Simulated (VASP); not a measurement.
Method: PBE GGA, VASP's PBE PAW potentials (set 64) (plane waves; VASP).

Input for VASP

File KPOINTS:
```
kpoints
0
G
  11 11 11
```

**INCAR**
```
ALGO  =  Normal
EDIFF  =  1E-7
ENCUT  =  400
GGA  =  PE
ISIF  =  2
ISMEAR  =  -5
LASPH  =  T
LCHARG  =  T
LMAXMIX  =  6
LORBIT  =  11
LREAL  =  F
LWAVE  =  F
NEDOS  =  601
NELM  =  100
PREC  =  Accurate
SYSTEM  =  HgSe
```

### POSCAR
```
HgSe
1
   -0.0000000000     3.1346522987     3.1346522987
    3.1346522987    -0.0000000000     3.1346522987
    3.1346522987     3.1346522987    -0.0000000000
Hg Se
1 1
Direct
  1.0000000000   0.0000000000   0.0000000000
  0.2500000000   0.2500000000   0.2500000000
```

POTCAR, in this order: Hg Se (PBE.64 set). Program: vasp_std.

Output of the run:

File OSZICAR:
```
       N       E                     dE             d eps       ncg     rms          rms(c)
DAV:   1     0.955127424041E+02    0.95513E+02   -0.74284E+03  1472   0.988E+02
DAV:   2    -0.409457155372E+00   -0.95922E+02   -0.92043E+02  1716   0.254E+02
DAV:   3    -0.437488362616E+01   -0.39654E+01   -0.39526E+01  1661   0.526E+01
DAV:   4    -0.439369761613E+01   -0.18814E-01   -0.18812E-01  1636   0.381E+00
DAV:   5    -0.439381032918E+01   -0.11271E-03   -0.11271E-03  1691   0.276E-01    0.676E+00
DAV:   6    -0.409791918014E+01    0.29589E+00   -0.62798E-01  2131   0.118E+01    0.539E+00
DAV:   7    -0.408982917691E+01    0.80900E-02   -0.11816E-01  1546   0.280E+00    0.252E+00
DAV:   8    -0.408916764013E+01    0.66154E-03   -0.13568E-02  1561   0.164E+00    0.193E-01
DAV:   9    -0.408902354958E+01    0.14409E-03   -0.19908E-03  1701   0.680E-01    0.684E-02
DAV:  10    -0.408902892674E+01   -0.53772E-05   -0.19053E-04  1546   0.195E-01    0.331E-02
DAV:  11    -0.408904657449E+01   -0.17648E-04   -0.54731E-05  1496   0.841E-02    0.134E-02
DAV:  12    -0.408904399788E+01    0.25766E-05   -0.12336E-05  1612   0.518E-02    0.515E-03
DAV:  13    -0.408904429719E+01   -0.29932E-06   -0.18190E-06  1491   0.910E-03    0.287E-03
DAV:  14    -0.408904420359E+01    0.93604E-07   -0.16029E-07  1246   0.440E-03
   1 F= -.40890442E+01 E0= -.40890442E+01  d E =0.000000E+00
```

### OUTCAR
```
------------------------ aborting loop because EDIFF is reached ----------------------------------------
  FORCE on cell =-STRESS in cart. coord.  units (eV):
  Direction    XX          YY          ZZ          XY          YZ          ZX
  --------------------------------------------------------------------------------------
  Total       -0.0089696     -0.0089696     -0.0089696      0.0000000      0.0000000     -0.0000000
  in kB       -0.2332839     -0.2332839     -0.2332839      0.0000000      0.0000000     -0.0000000
  external PRESSURE =      -0.2332839 kB  Pullay stress =       0.0000000 kB
  volume of cell :       61.60
      direct lattice vectors                 reciprocal lattice vectors
     0.000000000  3.134652299  3.134652299    -0.159507324  0.159507324  0.159507324
     3.134652299  0.000000000  3.134652299     0.159507324 -0.159507324  0.159507324
     3.134652299  3.134652299  0.000000000     0.159507324  0.159507324 -0.159507324
  FREE ENERGIE OF THE ION-ELECTRON SYSTEM (eV)
  ---------------------------------------------------
  free  energy   TOTEN  =        -4.0890442036 eV

  energy  without entropy=       -4.0890442036  energy(sigma->0) =       -4.08904420

 total charge

# of ion       s       p       d       tot
------------------------------------------
    1        0.702   0.348   9.389  10.438
    2        1.467   2.270   0.027   3.764
--------------------------------------------------
tot          2.169   2.618   9.416  14.202
```
(Selected blocks of OUTCAR.)

For a metal the tetrahedron method with Blöchl corrections gives inexact stress and forces.

The compound is HgSe in the zinc blende structure. It was relaxed first, which changed the volume by +10 %.
